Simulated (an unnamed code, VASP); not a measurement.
# Y2InPb2N (Y/InN/Pb) in two plane-wave programs, part 2 of 2

Aim: how closely do two programs agree when they are given the same cell, functional and k mesh? The structure shown is the end of the VASP relaxation below.

VASP 6.6.1 and the unnamed code.

So far: Starting point; VASP: relaxation, PBE.

### 3. The unnamed code: single point, PBE

Level of this step: the unnamed code beside VASP: Kohn-Sham DFT, plane waves, PBE (unnamed code).

The unnamed code runs on its default PAW (the set named soft_2) files.

The same cell, functional, mesh and smearing now go to the unnamed code, which takes its cutoff from its data sets.

File input.yaml:

```yaml
crystal:
  lattice:
    - [3.66, 0.0, 0.0]
    - [-1.83, 3.16965298, 0.0]
    - [0.0, 0.0, 41.28062314]
  atoms:
    - { symbol: "Y", position: [0.0, 0.0, 0.19713397] }
    - { symbol: "Y", position: [0.33333333, 0.66666667, 0.26386401] }
    - { symbol: "Y", position: [0.0, 0.0, 0.33229218] }
    - { symbol: "Y", position: [0.33333333, 0.66666667, 0.40216536] }
    - { symbol: "N", position: [0.33333333, 0.66666667, 0.45443237] }
    - { symbol: "N", position: [0.66666667, 0.33333333, 0.52530881] }
    - { symbol: In, position: [0.66666667, 0.33333333, 0.47223919] }
    - { symbol: In, position: [0.33333333, 0.66666667, 0.54373836] }
    - { symbol: Pb, position: [0.66666667, 0.33333333, 0.60818724] }
    - { symbol: Pb, position: [0.0, 0.0, 0.67534394] }
    - { symbol: Pb, position: [0.33333333, 0.66666667, 0.74404175] }
    - { symbol: Pb, position: [0.66666667, 0.33333333, 0.80886615] }
hamiltonian:
  xc: pbe
  pseudopotentials: { kind: paw }
kpoints:
  mp_grid: { grid: [8, 8, 1] }
scf:
  occupations: { method: fermi_dirac, width: 0.1 }
  n_extra_bands: 7
efield:
  axis: 3
  dipole_correction: true
  ramp_width: 0.04
output:
  forces: true
  eigenvalues: true
```

On the command line:

```
$ dft run input.yaml --threads 4 --pin off --max-ram 9216MiB --backend cpu --events-out ev --progress --plain --runs-dir out
```

Numbers of over 12 decimals in the logs are rounded to 6 here.

What it wrote:

```text
scf.n_extra_bands = 7 over 68 filled bands (N_el = 136.0): the run solves 75 bands
Engine: dft, aarch64-unknown-linux-gnu
Pseudopotentials: kind: paw
Pseudopotential: Y, paw, valence charge 11, recommended cutoff 420 eV (normal), Y.paw
Pseudopotential: N, paw, valence charge 5, recommended cutoff 420 eV (normal), N.paw
Pseudopotential: In, paw, valence charge 13, recommended cutoff 420 eV (normal), In.paw
Pseudopotential: Pb, paw, valence charge 14, recommended cutoff 420 eV (normal), Pb.paw
Functional definition: PBE
  parameter kappa = 0.804
  parameter beta = 0.066725
  exchange = pbe_x(kappa = kappa, mu = beta*pi^2/3)
  correlation = pbe_c(beta = beta)
Crystal: 12 atoms, lattice volume = 478.894 Å³
Basis set: ecut = 420 eV, 9281 PW (Γ), exchange–correlation on 50×50×576 points (8 copies of the dense FFT grid, shifted against one another)
Bands: 75, of which v1, the nominal top of the filled ones, is band 68 counted from 1 (67 counted from 0)
Symmetry: 6 space group operations
Space group: P3m1 (ITA 156), of the structure as read, at distance tolerance 7.8e-5 Å
k-points: 10 of 64 (time reversal used)
Non-local potential: Y, projectors of the file, l = 0: 3, l = 1: 2, l = 2: 2, l = 3: 1
Non-local potential: N, projectors of the file, l = 0: 2, l = 1: 2, l = 2: 1
Non-local potential: In, projectors of the file, l = 0: 2, l = 1: 2, l = 2: 2, l = 3: 2
Non-local potential: Pb, projectors of the file, l = 0: 2, l = 1: 2, l = 2: 2, l = 3: 2
PAW form: soft (Blöchl's): semilocal exchange-correlation on the pseudo side does not see the compensation charge
PAW one-centre angular grid: Y, 590 points (default); XC on 64 Gauss nodes
PAW one-centre angular grid: N, 110 points (default); XC on 64 Gauss nodes
PAW one-centre angular grid: In, 590 points (default); XC on 64 Gauss nodes
PAW one-centre angular grid: Pb, 590 points (default); XC on 64 Gauss nodes
Initial density: superposition of atomic densities (neutral atoms: chi_scale 0, normalization atom), corrected by the library's trained network
Initial wavefunctions: pseudopotential atomic-orbital guess
Functional: x = pbe(κ = 0.804, μ = 0.219515), c = pbe(β = 0.066725)
SCF iter   1: F=—  HF=-74983.606862 eV  |F-HF|=—  |Δ(HF+E_count)|=         —  Δρ=1.03e-2  dr2=1.30e2  ethr=1.77e-3  p=0.011 e·Å  D=4.04e-3 V/Å  ΔV_dip=-0.17 eV  dr2_dipole=1.52e2  V_vac-E_F(+/−)=3.11/3.28 eV  ⟨swp⟩=7.0  Hψ=2947  notcnv=0
efield: sawtooth ramp at fractional position 0.9830 (placed from the atoms, in the widest stretch of the axis that holds none; the zero of the levels goes with the place), width 0.0400; the density the first Hamiltonian is built on has a dipole p = 0.011 e·Å; the dipole correction subtracts the counter field D = 4.04e-3 V/Å, which shifts the + side's vacuum level by -0.17 eV against the − side's; the planar-averaged density in the ramp window peaks in size at 1.1e-4 e/Å³
preconditioner: auto → LDOS  [metal: Δε(μ)=0.065 eV  Ē_g=12.399 eV  σ=0.100 eV  W_gap=0.16  n_scr=106 (ndim 8)  ℏωp=17.3 eV  f_vac=0.294  D(μ)=10.49/eV (n_scr^D=44)  β→1.0]
SCF iter   2: F=—  HF=-74983.005032 eV  |F-HF|=—  |Δ(HF+E_count)|=   6.02e-1  Δρ=2.02e-3  dr2=5.35e-1  ethr=1.77e-3  p=-0.024 e·Å  D=-9.17e-3 V/Å  ΔV_dip=0.38 eV  dr2_dipole=3.64e-1  V_vac-E_F(+/−)=3.63/3.25 eV  ⟨swp⟩=1.6  Hψ=928  notcnv=0
SCF iter   3: F=—  HF=-74982.997323 eV  |F-HF|=—  |Δ(HF+E_count)|=   7.71e-3  Δρ=1.61e-3  dr2=3.20e-2  ethr=3.94e-4  p=-0.024 e·Å  D=-9.05e-3 V/Å  ΔV_dip=0.37 eV  dr2_dipole=2.19e-4  V_vac-E_F(+/−)=3.68/3.30 eV  ⟨swp⟩=1.9  Hψ=812  notcnv=0
SCF iter   4: F=—  HF=-74982.992850 eV  |F-HF|=—  |Δ(HF+E_count)|=   4.47e-3  Δρ=5.01e-4  dr2=2.14e-3  ethr=2.35e-5  p=-0.023 e·Å  D=-8.69e-3 V/Å  ΔV_dip=0.36 eV  dr2_dipole=5.78e-5  V_vac-E_F(+/−)=3.67/3.32 eV  ⟨swp⟩=2.0  Hψ=1365  notcnv=0
SCF iter   5: F=—  HF=-74982.992486 eV  |F-HF|=—  |Δ(HF+E_count)|=   3.64e-4  Δρ=1.44e-4  dr2=2.22e-4  ethr=1.58e-6  p=-0.022 e·Å  D=-8.40e-3 V/Å  ΔV_dip=0.35 eV  dr2_dipole=1.05e-4  V_vac-E_F(+/−)=3.68/3.33 eV  ⟨swp⟩=2.3  Hψ=1093  notcnv=0
SCF iter   6: F=—  HF=-74982.992464 eV  |F-HF|=—  |Δ(HF+E_count)|=   2.12e-5  Δρ=4.58e-5  dr2=4.18e-5  ethr=1.63e-7  p=-0.022 e·Å  D=-8.16e-3 V/Å  ΔV_dip=0.34 eV  dr2_dipole=2.70e-5  V_vac-E_F(+/−)=3.68/3.34 eV  ⟨swp⟩=2.2  Hψ=1376  notcnv=0
SCF iter   7: F=—  HF=-74982.992811 eV  |F-HF|=—  |Δ(HF+E_count)|=   3.46e-4  Δρ=1.72e-5  dr2=6.81e-6  ethr=3.07e-8  p=-0.021 e·Å  D=-7.90e-3 V/Å  ΔV_dip=0.33 eV  dr2_dipole=1.59e-7  V_vac-E_F(+/−)=3.68/3.35 eV  ⟨swp⟩=2.2  Hψ=1222  notcnv=0
SCF iter   8: F=—  HF=-74982.992811 eV  |F-HF|=—  |Δ(HF+E_count)|=   3.76e-7  Δρ=9.96e-6  dr2=2.37e-6  ethr=5.01e-9  p=-0.021 e·Å  D=-7.75e-3 V/Å  ΔV_dip=0.32 eV  dr2_dipole=5.03e-7  V_vac-E_F(+/−)=3.68/3.36 eV  ⟨swp⟩=2.3  Hψ=1229  notcnv=0
SCF iter   9: F=—  HF=-74982.992811 eV  |F-HF|=—  |Δ(HF+E_count)|=   4.76e-8  Δρ=3.81e-6  dr2=5.19e-7  ethr=1.75e-9  p=-0.020 e·Å  D=-7.68e-3 V/Å  ΔV_dip=0.32 eV  dr2_dipole=2.58e-7  V_vac-E_F(+/−)=3.68/3.36 eV  ⟨swp⟩=2.1  Hψ=1103  notcnv=0
SCF iter  10: F=-74982.992811 eV  HF=-74982.992811 eV  |F-HF|=8.18e-8  |Δ(HF+E_count)|=   4.95e-8  Δρ=1.71e-6  dr2=8.08e-8  ethr=7.35e-11  p=-0.020 e·Å  D=-7.65e-3 V/Å  ΔV_dip=0.32 eV  dr2_dipole=1.78e-8  V_vac-E_F(+/−)=3.68/3.36 eV  ⟨swp⟩=6.3  Hψ=3745  notcnv=0
SCF 1 converged in 10 iterations: F = -74982.992811 eV  dr2 = 8.08e-8
  greatest PAW one-centre occupation: 0.994 electrons in one spin orbital (limit 2), on the Y atom at site 2 (counted from 0), in its partial waves of l = 0
SCF converged after 10 iterations
Free energy (F): -74982.992811 eV
Harris-Foulkes:  -74982.992811 eV  (|F-HF|=8.18e-8)
Internal energy: -74982.636391 eV  (E = F + TS)
E sigma→0 (E₀):  -74982.814601 eV
Entropy (-TS):   -0.356420 eV (-29.702 meV/atom)
Fermi energy:    5.606895 eV
Dipole field:    D = -0.007769 V/Å  (p = -0.020560 e·Å, saw-weighted, corrected)
Work function:   Φ+ = 3.6823 eV   Φ− = 3.3615 eV
Levels:          The Fermi level and band energies are counted from a zero that moves with the ramp; work functions are not
--- Per-component energies (eV) ---
  E_band       = -1293.922507
  E_kinetic    = 3111.412966
  E_local      = -133316.925332  (includes V_loc(G=0)·N_el)
  E_nonlocal   = 2427.728543
  E_hartree    = 65176.642148
  E_xc         = -2120.127618
  E_vxc        = -1668.357928  (∫ρ·V_xc dr)
  E_paw        = -61491.041536  (= ΣΔE_a)
  E_vpaw       = -2201.802915  (= ΣTr[D̂ρ^β])
  E_aug_tail   = 0.000430  (compensation charges beyond the density's cutoff)
  E_efield     = 0.000080  (sawtooth field / dipole correction)
  E_vefield    = 0.820683  (∫n·V_field dr)
  E_ewald      = 51229.673927
  E_smearing   = -0.356420  (= −TS)
  E_closure    = 0.000000  (closes the sum)
  Σ components = -74982.992811   (vs F -74982.992811, Δ=0.00e0)
--- Forces (eV/Å), atoms counted from 1 ---
  atom   1  Y      0.00000000    -0.00000000    -0.03427446
  atom   2  Y     -0.00000000     0.00000000    -0.00992243
  atom   3  Y      0.00000000    -0.00000000    -0.00493087
  atom   4  Y     -0.00000000     0.00000000     0.01402382
  atom   5  N      0.00000000    -0.00000000     0.25142679
  atom   6  N      0.00000000     0.00000000    -0.13789994
  atom   7  In     0.00000000     0.00000000     0.00481585
  atom   8  In     0.00000000    -0.00000000    -0.14496424
  atom   9  Pb     0.00000000     0.00000000     0.00613374
  atom  10  Pb     0.00000000    -0.00000000     0.01607023
  atom  11  Pb     0.00000000    -0.00000000     0.00441365
  atom  12  Pb     0.00000000     0.00000000     0.03525044
  max |Σ_I F_I| component: 1.43e-4 eV/Å
--- Band table (eV; the first three rows and the last of 10) ---
  k-point 0: bands = [... 64 lower, 5.3142, 5.7568, 5.8835, 6.5964, 7.0957, 7.1285, 7.1285, 7.2500, ... 3 higher]
  k-point 1: bands = [... 64 lower, 5.7813, 5.7949, 6.1041, 6.3449, 6.7375, 6.7988, 7.0167, 7.1987, ... 3 higher]
  k-point 2: bands = [... 64 lower, 4.9887, 5.5677, 5.6794, 5.7500, 6.0171, 6.1202, 6.3046, 6.4905, ... 3 higher]
  k-point 9: bands = [... 64 lower, 4.7748, 4.7916, 4.9780, 5.0449, 5.1150, 5.1871, 5.5586, 5.7571, ... 3 higher]
```

It took 17 s on 4 threads of Arm Neoverse V1, shared host; peak memory 1.3 GiB; 64 s of CPU time.

### 4. Comparison

Known differences besides the potentials themselves: the data sets hold 136 valence electrons in the unnamed code (default PAW (the set named soft_2) files) and 76 in VASP; the cutoff is 420 eV in the unnamed code and 400 eV in VASP (PREC = Normal); VASP leaves aspherical gradient terms in its spheres out (LASPH is not set), the unnamed code keeps them. Total energies have different zeros and are not compared.

At this near-relaxed geometry the largest component of a force difference is 239 meV/Å. VASP's last cycles still show a density residual of 2e+00, so its state may not be settled.

### 5. What came out

| Property | Result |
| --- | --- |
| r.m.s. force difference (single point, PBE) | 52 meV/Å |

In words: The r.m.s. force difference is 52 meV/Å (single point, PBE), beyond the 12 meV/Å picked in this series as the mark of a large difference. What causes the difference of the single point, PBE pair stays open here. 2 further runs of this series are not shown here. How closely two codes agree says nothing of how well the functional describes the real material.

[Lines on the potential files, build, host, timing and source positions are cut from VASP's logs without a mark.]

[Logs are printed without paths, hosts, clocks, repeated set-up lines and the standing remarks that a program may print on its own settings, such as how far it seeks lower states.]

[Hosts, paths, dates, database ids (printed as entryN), source tags and the programs' standing remarks are cut or masked in the printed files.]
